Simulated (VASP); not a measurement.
# SnO2 in VASP: single point with PBEsol

Aim: the single point of SnO2 with PBEsol.

Program: VASP 6.6.1. These are calculated values, not measurements. Logs are shortened: lines on timing, memory, paths and dates and some standing lists are left out, and cuts for length are marked.

**1. The structure**

The cell holds a slab with vacuum, 3 atoms: a = 3.063 Å, b = 3.063 Å, c = 28.100 Å, α = 90.00°, β = 90.00°, γ = 120.00°.

The cell was built by a generator and needn't be a form met in nature.

**2. Single point, PBEsol**

INCAR

```
SYSTEM = SnO2
ALGO = Normal ; DIPOL = 0.5 0.5 0.500
EDIFF = 1E-6 ; ENCUT = 520
GGA = PS ; IDIPOL = 3
ISIF = 2 ; ISMEAR = 0
LASPH = .TRUE. ; LCHARG = .FALSE.
LDIPOL = .TRUE. ; LREAL = .FALSE.
LUSENCCL = .FALSE. ; LWAVE = .FALSE.
NBANDS = 20 ; NELM = 100
PREC = Accurate ; SIGMA = 0.01
```

KPOINTS

```
k-points
0
G
  3 3 1
  0 0 0
```

POSCAR

```
SnO2
1.0
    3.0633657874      0.0000000000      0.0000000000
   -1.5316828937      2.6529525930      0.0000000000
    0.0000000000      0.0000000000     28.1000000000
Sn O
1 2
Direct
    0.3333333333      0.6666666667      0.5000000000
    0.6666666667      0.3333333333      0.5434533073
    0.6666666667      0.3333333333      0.4565466927
```

Potentials or basis: VASP PAW PBE potentials, release 64 (Sn_d, O).

The run is started by

```console
cat potpaw_PBE.64/Sn_d/POTCAR potpaw_PBE.64/O/POTCAR > POTCAR
mpirun -np 1 vasp_std > vasp.out
```

OUTCAR:

```text
SYSTEM = SnO2
   EDIFF = 1E-6
   ENCUT = 520
   GGA = PS
   ISIF = 2
   ISMEAR = 0
   LASPH = .TRUE.
   LREAL = .FALSE.
   NELM = 100
   PREC = Accurate

 ion  position               nearest neighbor table
   1  0.333  0.667  0.500-   2 2.15   3 2.15   2 2.15   3 2.15   2 2.15   3 2.15
   2  0.667  0.333  0.543-   1 2.15   1 2.15   1 2.15
   3  0.667  0.333  0.457-   1 2.15   1 2.15   1 2.15

  LATTYP: Found a hexagonal cell.
 ALAT       =     3.0633657874
 C/A-ratio  =     9.1729169646

  Lattice vectors:

 A1 = (   3.0633657874,   0.0000000000,   0.0000000000)
 A2 = (  -1.5316828937,   2.6529525930,   0.0000000000)
 A3 = (   0.0000000000,   0.0000000000,  28.1000000000)

Analysis of symmetry for initial positions (statically):
=====================================================================
 Subroutine PRICEL returns:
 Original cell was already a primitive cell.

 Routine SETGRP: Setting up the symmetry group for a
 hexagonal supercell.

 Subroutine GETGRP returns: Found 12 space group operations
 (whereof 12 operations were pure point group operations)
 out of a pool of 24 trial point group operations.

The static configuration has the point symmetry D_3h.

Analysis of symmetry for dynamics (positions and initial velocities):
=====================================================================
 Subroutine PRICEL returns:
 Original cell was already a primitive cell.

 Routine SETGRP: Setting up the symmetry group for a
 hexagonal supercell.

 Subroutine GETGRP returns: Found 12 space group operations
 (whereof 12 operations were pure point group operations)
 out of a pool of 24 trial point group operations.

The dynamic configuration has the point symmetry D_3h.

 Subroutine INISYM returns: Found 12 space group operations
 (whereof 12 operations are pure point group operations),
 and found     1 'primitive' translations

----------------------------------------------------------------------------------------

                                     Primitive cell

  volume of cell :     228.3677

  direct lattice vectors                    reciprocal lattice vectors
     3.063365787  0.000000000  0.000000000     0.326438326  0.188469255 -0.000000000
    -1.531682894  2.652952593  0.000000000     0.000000000  0.376938511  0.000000000
     0.000000000  0.000000000 28.100000000     0.000000000 -0.000000000  0.035587189

  length of vectors
[... 67 lines left out ...]
   NFREE  =      0    steps in history (QN), initial steepest desc. (CG)
   ISIF   =      2    stress and relaxation
   ISYM   =      2    0-nonsym 1-usesym 2-fastsym
   POTIM  = 0.5000    time-step for ionic-motion
   TEBEG  =    0.0;   TEEND  =   0.0 temperature during run
   PSTRESS=    0.0 pullay stress
   NELECT =      26.0000    total number of electrons
   NUPDOWN=      -1.0000    fix difference up-down
   EMIN   =  10.00;   EMAX   =-10.00  energy-range for DOS
   EFERMI =   0.00;   METHOD = LEGACY
   ISMEAR =     0;   SIGMA  =   0.01  broadening in eV -4-tet -1-fermi 0-gaus
   EFERMI_NEDOS =   21; number of points for ismear=-14 and -15
   IALGO  =     38    algorithm
   IMIX   =      4    mixing-type and parameters
     AMIX     =   0.40;   BMIX     =  1.00
     AMIX_MAG =   1.60;   BMIX_MAG =  1.00
  volume/ion in A,a.u.               =      76.12       513.70
  Fermi-wavevector in a.u.,A,eV,Ry     =   0.793453  1.499408  8.565782  0.629567
  Thomas-Fermi vector in A             =   1.899391
   LORBIT       =      0    0 simple, 1 ext, 2 COOP (PROOUT), +10 PAW based schemes
   GGA     = PS    functional components
   LHFCALC =     F    Hartree Fock is set to
   AEXX    =    0.0000 exact exchange contribution
   IVDW    =     0    specifies the selected vdW correction
   LEPSILON=     F    determine dielectric tensor
   LRPA    =     F    only Hartree local field effects (RPA)
 non-spin polarized calculation
 Gauss-broadening in eV      SIGMA  =   0.01
  energy-cutoff  :      520.00
  volume of cell :      228.37
 maximum number of plane-waves:      6165
 NGX is ok and might be reduce to    24
   NGX = 11   NGY = 11   NGZ =105

 number of electron      26.0000001 magnetization

 dipolmoment           0.000000      0.000000      0.000000 electrons x Angstroem

 Free energy of the ion-electron system (eV)
  ---------------------------------------------------
  ext. energy  EPLUGINS =         0.00000000
  ---------------------------------------------------
  free energy    TOTEN  =       -17.63756045 eV

  energy without entropy =      -17.63756045  energy(sigma->0) =      -17.63756045

 E-fermi :  -6.0847     XC(G=0):  -2.2104

 val. band max:       -6.1494975334   @ k =   0.3333   0.3333   0.0000
 cond. band min:      -5.5215850545   @ k =   0.0000   0.0000   0.0000
 fundamental gap:      0.6279124789
 Fermi energy:        -6.0846868889

 k-point     1 :       0.0000    0.0000    0.0000
  band No.  band energies     occupation
      1     -26.8702      2.00000
      2     -26.8702      2.00000
      3     -26.8278      2.00000
      4     -26.5180      2.00000
      5     -26.5180      2.00000
      6     -24.8097      2.00000
[... 58 lines left out ...]
     19       7.0245      0.00000
     20       7.5367      0.00000

------------------------ aborting loop because EDIFF is reached ----------------------------------------

 vacuum level on the upper side and lower side of the slab       (xc-potential included)        -0.106        -0.106

  FORCE on cell =-STRESS in cart. coord.  units (eV):
  Direction    XX          YY          ZZ          XY          YZ          ZX
  --------------------------------------------------------------------------------------
  -------------------------------------------------------------------------------------
  Total        0.4395157      0.4395157      0.3290785      0.0000000      0.0000000      0.0000000
  in kB        3.0835453      3.0835453      2.3087423      0.0000000      0.0000000      0.0000000
  external PRESSURE =       2.8252776 kB  Pullay stress =       0.0000000 kB

 VOLUME and BASIS-vectors are now :
 -----------------------------------------------------------------------------
  energy-cutoff  :      520.00
  volume of cell :      228.37
      direct lattice vectors                 reciprocal lattice vectors
     3.063365787  0.000000000  0.000000000     0.326438326  0.188469255 -0.000000000
    -1.531682894  2.652952593  0.000000000     0.000000000  0.376938511  0.000000000
     0.000000000  0.000000000 28.100000000     0.000000000 -0.000000000  0.035587189

 POSITION                                       TOTAL-FORCE (eV/Angst)
 -----------------------------------------------------------------------------------
     -0.00000      1.76864     14.05000         0.000000     -0.000000      0.000000
      1.53168      0.88432     15.27104        -0.000000      0.000000      0.160556
      1.53168      0.88432     12.82896         0.000000     -0.000000     -0.160556
 -----------------------------------------------------------------------------------
    total drift:                               -0.000000      0.000000      0.000000

  FREE ENERGIE OF THE ION-ELECTRON SYSTEM (eV)
  ---------------------------------------------------
  free  energy   TOTEN  =       -17.6375604513 eV

  energy  without entropy=      -17.6375604513  energy(sigma->0) =      -17.63756045

 vacuum level on the upper side and lower side of the slab         2.149         2.149
```

OSZICAR:

```text
N       E                     dE             d eps       ncg     rms          rms(c)
DAV:   1     0.237815331667E+03    0.23782E+03   -0.11804E+04   136   0.108E+03
DAV:   2     0.120053750334E+02   -0.22581E+03   -0.21585E+03   168   0.267E+02
DAV:   3    -0.193981824496E+02   -0.31404E+02   -0.30763E+02   152   0.122E+02
DAV:   4    -0.203363400723E+02   -0.93816E+00   -0.93770E+00   144   0.255E+01
DAV:   5    -0.203706043721E+02   -0.34264E-01   -0.34264E-01   156   0.443E+00    0.977E+00
DAV:   6    -0.176943257012E+02    0.26763E+01   -0.12837E+01   184   0.589E+01    0.418E+00
DAV:   7    -0.176753145016E+02    0.19011E-01   -0.81442E-01   120   0.672E+00    0.217E+00
DAV:   8    -0.176414545477E+02    0.33860E-01   -0.12111E-01   144   0.260E+00    0.627E-01
DAV:   9    -0.176366925548E+02    0.47620E-02   -0.15899E-02   176   0.168E+00    0.127E-01
DAV:  10    -0.176373068289E+02   -0.61427E-03   -0.25149E-03   144   0.506E-01    0.476E-02
DAV:  11    -0.176373526596E+02   -0.45831E-04   -0.45928E-04   172   0.270E-01    0.237E-02
DAV:  12    -0.176374198960E+02   -0.67236E-04   -0.71479E-05   160   0.755E-02    0.957E-03
DAV:  13    -0.176374552621E+02   -0.35366E-04   -0.69521E-06   156   0.237E-02    0.254E-03
DAV:  14    -0.176375197446E+02   -0.64483E-04   -0.71860E-06   140   0.210E-02    0.289E-03
DAV:  15    -0.176375325037E+02   -0.12759E-04   -0.49623E-07   132   0.691E-03    0.146E-03
DAV:  16    -0.176375560360E+02   -0.23532E-04   -0.20739E-06   132   0.694E-03    0.451E-04
DAV:  17    -0.176375594939E+02   -0.34578E-05   -0.15236E-07   124   0.234E-03    0.465E-04
DAV:  18    -0.176375604513E+02   -0.95741E-06   -0.18505E-08   104   0.147E-03
   1 F= -.17637560E+02 E0= -.17637560E+02  d E =-.717830E-21
```

stdout:

```text
Offloading initialized ...    1 GPUs detected
 POSCAR found type information on POSCAR SnO
 POSCAR found :  2 types and       3 ions
 scaLAPACK will be used selectively (only on CPU)
 -----------------------------------------------------------------------------
|                                                                             |
|                                                                             |
|     You enforced a specific xc type in the INCAR file but a different       |
|     I HOPE YOU KNOW WHAT YOU ARE DOING!                                     |
|                                                                             |
 -----------------------------------------------------------------------------

 LDA part: xc-table for (Slater+PW92), standard interpolation
 POSCAR, INCAR and KPOINTS ok, starting setup
 FFT: planning ... GRIDC
 FFT: planning ... GRID_SOFT
 FFT: planning ... GRID
 WAVECAR not read
 entering main loop
```

Wall time 13 s (1 × NVIDIA H100 80GB with 1 thread of AMD EPYC 7R13 (Zen 3), shared host); peak memory 1.3 GiB.

What came out:

- Free energy: -17.6376 eV
- Largest force: 0.161 eV/Å
- Band gap on the k mesh: 0.63 eV, indirect (least direct gap 1.36 eV)

Forces on the atoms (eV/Å):
```
Sn   0.000  0.000  0.000
O    0.000  0.000  0.161
O    0.000  0.000 -0.161
```

Levels at points of the mesh, in eV from the valence-band top:
```csv
k point,band 11,band 12,band 13,band 14,band 15,band 16
"(0.00, 0.00, 0.00)",-0.81,-0.81,-0.73,0.63,5.77,8.19
```

Caveat: the k mesh is coarse (spacing up to 0.79 Å⁻¹), so the values aren't converged; the PAW data sets were made with another functional, which shifts forces and pressure a little; spin-orbit coupling is left out, which moves the levels of the heavy elements.
